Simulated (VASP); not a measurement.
# A vacancy on the Al site in TiAl3, part 3 of 5

Wanted: what a vacancy on the Al site costs in TiAl3 and how the lattice relaxes round it. The start is a computed cell from the Materials Project.

VASP 6.6.1, plane waves and PAW; the level of theory is named at each step.

Still holding for the runs below: The k-mesh is coarse for a metal.

So far. Step 4 (Reference Al): The run ended after 2 ionic steps, 0.010 eV below its first step, once forces and stress met EDIFFG = -0.02. Step 4 (Reference Al): Energy at zero smearing: -4.19745 eV.

## Step 5: Reference Ti

This step: LDA; plane waves and PAW (Ti) (VASP 6.6.1).

System of this step: Ti. The structure is hexagonal, space group P6_3/mmc (No. 194). Conventional cell: a = 2.950 Å, b = 2.950 Å, c = 4.685 Å, α = 90.00°, β = 90.00°, γ = 120.00°. Ti has 12 Ti at 2.90 to 2.95 Å nearest.

Ti is not exchanged here; its energy serves the host's formation enthalpy.

Contents of INCAR:

```
SYSTEM = Ti
PREC = Normal
ENCUT = 300
EDIFF = 1E-05
NELM = 120
ISMEAR = 1
SIGMA = 0.1
LREAL = Auto
ALGO = Fast
GGA = CA
NBANDS = 10
LASPH = .TRUE.
LORBIT = 11
LWAVE = .FALSE.
LCHARG = .FALSE.
KPAR = 4
IBRION = 2
NSW = 25
ISIF = 3
EDIFFG = -0.02
POTIM = 0.4
```

Contents of POSCAR:

```
Ti
1.0
    2.9500000000      0.0000000000      0.0000000000
   -1.4750000000      2.5547749412      0.0000000000
    0.0000000000      0.0000000000      4.6846000000
Ti
2
Direct
    0.0000000000      0.0000000000      0.0000000000
    0.3333333333      0.6666666667      0.5000000000
```

Contents of KPOINTS:

```
Automatic mesh
0
Gamma
10 10 6
0 0 0
```

Potentials, in the order of the species: Ti (LDA family, release 64).

The run is started by

```sh
$ mpirun -np 4 vasp_std
```

What it wrote:

```text
[banner, memory and clock lines left out]
running    4 mpi-ranks, on    1 nodes
 distrk:  each k-point on    1 cores,    4 groups
 distr:  one band on    1 cores,    1 groups

 POSCAR found type information on POSCAR Ti
 POSCAR found :  1 types and       2 ions
 [... a notice as in an earlier step ...]

 LDA part: xc-table for (Slater(with rela. corr.)+CA(PZ))
 , standard interpolation
 POSCAR, INCAR and KPOINTS ok, starting setup
 FFT: planning ... GRIDC
 FFT: planning ... GRID_SOFT
 FFT: planning ... GRID
 WAVECAR not read
 entering main loop
       N       E                     dE             d eps       ncg     rms          rms(c)
DAV:   1     0.424442452012E+01    0.42444E+01   -0.23492E+03  1120   0.456E+02
DAV:   2    -0.183326462749E+02   -0.22577E+02   -0.21637E+02  1138   0.948E+01
DAV:   3    -0.192206870822E+02   -0.88804E+00   -0.86881E+00  1596   0.203E+01
DAV:   4    -0.192313191413E+02   -0.10632E-01   -0.10605E-01  1356   0.200E+00
DAV:   5    -0.192313605404E+02   -0.41399E-04   -0.41396E-04  1418   0.108E-01    0.152E+01
RMM:   6    -0.171213290633E+02    0.21100E+01   -0.40639E+00  1120   0.198E+01    0.367E+00
RMM:   7    -0.169177449544E+02    0.20358E+00   -0.18572E+00  1120   0.867E+00    0.117E+00
RMM:   8    -0.169232520546E+02   -0.55071E-02   -0.29246E-01  1120   0.560E+00    0.766E-01
RMM:   9    -0.169286511844E+02   -0.53991E-02   -0.12194E-01  1125   0.221E+00    0.480E-01
RMM:  10    -0.169265630606E+02    0.20881E-02   -0.34444E-02  1120   0.192E+00    0.896E-02
RMM:  11    -0.169271344986E+02   -0.57144E-03   -0.63282E-03  1133   0.315E-01    0.400E-02
RMM:  12    -0.169271356124E+02   -0.11138E-05   -0.27382E-04  1090   0.114E-01    0.356E-02
RMM:  13    -0.169271190442E+02    0.16568E-04   -0.91566E-05  1105   0.790E-02    0.843E-03
RMM:  14    -0.169271211214E+02   -0.20772E-05   -0.15541E-05   835   0.241E-02
   1 F= -.16927121E+02 E0= -.16926442E+02  d E =-.169271E+02
 curvature:   0.00 expect dE= 0.000E+00 dE for cont linesearch  0.000E+00
 trial: gam= 0.00000 g(F)=  0.330E-48 g(S)=  0.363E+00 ort = 0.000E+00 (trialstep = 0.100E+01)
 search vector abs. value=  0.363E+00
 bond charge predicted
       N       E                     dE             d eps       ncg     rms          rms(c)
DAV:   1    -0.171438181928E+02   -0.21670E+00   -0.96195E+00  1120   0.325E+01    0.503E+00
RMM:   2    -0.170543230445E+02    0.89495E-01   -0.11568E-01  1120   0.327E+00    0.201E+00
RMM:   3    -0.170360281059E+02    0.18295E-01   -0.63377E-02  1120   0.156E+00    0.237E-01
RMM:   4    -0.170358123264E+02    0.21578E-03   -0.10709E-02  1121   0.103E+00    0.352E-01
RMM:   5    -0.170378654597E+02   -0.20531E-02   -0.10820E-02  1140   0.775E-01    0.625E-01
RMM:   6    -0.170361760114E+02    0.16894E-02   -0.64716E-03  1120   0.914E-01    0.121E-01
RMM:   7    -0.170361726887E+02    0.33227E-05   -0.35378E-04  1118   0.111E-01    0.372E-02
RMM:   8    -0.170361769060E+02   -0.42173E-05   -0.43953E-05   940   0.437E-02
   2 F= -.17036177E+02 E0= -.17036162E+02  d E =-.109056E+00
[...]
3 F= -.17062410E+02 E0= -.17062167E+02  d E =-.135289E+00
[...]
4 F= -.17062359E+02 E0= -.17062106E+02  d E =-.135238E+00
[...]
5 F= -.17062649E+02 E0= -.17062422E+02  d E =-.289779E-03
 trial-energy change:   -0.000290  1 .order   -0.000291   -0.000366   -0.000217
 step:   2.3033(harm=  2.3033)  dis= 0.00000  next Energy=   -17.062808 (dE=-0.448E-03)
 bond charge predicted
       N       E                     dE             d eps       ncg     rms          rms(c)
DAV:   1    -0.170628718434E+02   -0.21370E-03   -0.13484E-02  1120   0.712E-01    0.470E-02
RMM:   2    -0.170628182009E+02    0.53643E-04   -0.55883E-05  1061   0.675E-02    0.245E-02
RMM:   3    -0.170627984958E+02    0.19705E-04   -0.22663E-05   879   0.306E-02    0.267E-03
RMM:   4    -0.170627985103E+02   -0.14484E-07   -0.20058E-06   630   0.104E-02
   6 F= -.17062799E+02 E0= -.17062587E+02  d E =-.439243E-03
 curvature:  -1.11 expect dE=-0.833E-04 dE for cont linesearch -0.423E-06
 trial: gam=-0.05732 g(F)=  0.212E-47 g(S)=  0.751E-04 ort =-0.120E-04 (trialstep = 0.121E+01)
 search vector abs. value=  0.777E-04
 reached required accuracy - stopping structural energy minimisation
```

The job ended after 9.8 s (4 MPI ranks of AMD EPYC 7R43, shared host; peak memory 0.31 GiB).

From OUTCAR (step 5):

```text
   k-points           NKPTS =     56   k-points in BZ     NKDIM =     56   number of bands    NBANDS=     10

   ENCUT  =  300.0 eV  22.05 Ry    4.70 a.u.   4.17  4.17  6.62*2*pi/ulx,y,z

   NELECT =       8.0000    total number of electrons

 E-fermi :   3.5110

 k-point     1 :       0.0000    0.0000    0.0000
  band No.  band energies     occupation
      1      -2.7328      2.00000
      2       0.6412      2.00000
      3       4.2870     -0.00000
      4       4.2870     -0.00000
      5       4.4794     -0.00000
      6       4.6747     -0.00000
      7       4.8648     -0.00000
    ...

  Total       -0.0380872     -0.0380872     -0.0314497      0.0000000      0.0000000      0.0000000
  in kB       -1.9151421     -1.9151421     -1.5813876      0.0000000      0.0000000      0.0000000
  external PRESSURE =      -1.8038906 kB  Pullay stress =       0.0000000 kB

 POSITION                                       TOTAL-FORCE (eV/Angst)
 -----------------------------------------------------------------------------------
     -0.00000      0.00000      0.00000        -0.000000      0.000000      0.000000
     -0.00000      1.65155      2.24812         0.000000     -0.000000      0.000000
 -----------------------------------------------------------------------------------
    total drift:                               -0.000000      0.000000     -0.000000

  FREE ENERGIE OF THE ION-ELECTRON SYSTEM (eV)
  ---------------------------------------------------
  free  energy   TOTEN  =       -17.0627985103 eV

  energy  without entropy=      -17.0621627301  energy(sigma->0) =      -17.06258658

[... 1 part as in an earlier step ...]

[... 15 further parts left out ...]
```

CONTCAR:

```
Ti
   1.00000000000000
     2.8605767225725232    0.0000000000000000    0.0000000000000000
    -1.4302883612862616    2.4773321112548703   -0.0000000000000000
    -0.0000000000000000    0.0000000000000000    4.4962481471614746
  Ti
     2
Direct
     0.0000000000000000    0.0000000000000000    0.0000000000000000
     0.3333333332999970    0.6666666667000030    0.5000000000000000
```

After so large a change of volume the plane waves of the start cell no longer fit, so the final stress carries a basis-set error. The run keeps the 24 symmetry operations of its start, so it cannot find a distortion of lower symmetry.

Relaxation path:

```tsv
step	energy less that of the first step (eV)	largest force (eV/Å)	pressure (GPa)	volume (Å³)
1	0.0000	0.0000	-11.36	35.31
2	-0.1091	0.0000	6.41	30.43
3	-0.1353	0.0000	0.02	31.80
4	-0.1352	0.0000	-0.30	31.87
5	-0.1355	0.0000	-0.21	31.87
6	-0.1357	0.0000	-0.18	31.86
```

```tsv
conventional cell, symmetrised	before	after	change
a (Å)	2.950	2.861	-3.0 %
b (Å)	2.950	2.861	-3.0 %
c (Å)	4.685	4.496	-4.0 %
volume (Å³/atom)	17.65	15.93	-9.8 %
```

Final coordinates:

```xyz
2
Lattice="2.8606 0.0000 0.0000 -1.4303 2.4773 0.0000 0.0000 0.0000 4.4962" Properties=species:S:1:pos:R:3 pbc="T T T"
Ti    0.0000    0.0000    0.0000
Ti    0.0000    1.6516    2.2481
```

This step gave:

```
electronic cycles       : 39
electrons               : 8
free energy (TOTEN)     : -17.06 eV
energy at zero smearing : -17.06 eV
Fermi energy            : 3.511 eV
```

The run ended after 6 ionic steps, 0.136 eV below its first step, once forces and stress met EDIFFG = -0.02.

Energy at zero smearing: -17.06259 eV.

(Part 3 of 5 ends here.)

[Lines on the potential files, build, host, timing and source positions are cut from VASP's logs without a mark.]

[Logs are printed without paths, hosts, clocks, repeated set-up lines and the standing remarks that a program may print on its own settings, such as how far it seeks lower states.]

[Hosts, paths, dates, database ids (printed as entryN), source tags and the programs' standing remarks are cut or masked in the printed files.]

[In band tables of VASP the shares of atoms and orbitals are scaled to a sum of 1 inside the atoms' spheres.]

[Runs that stopped without an error message from VASP are left out.]
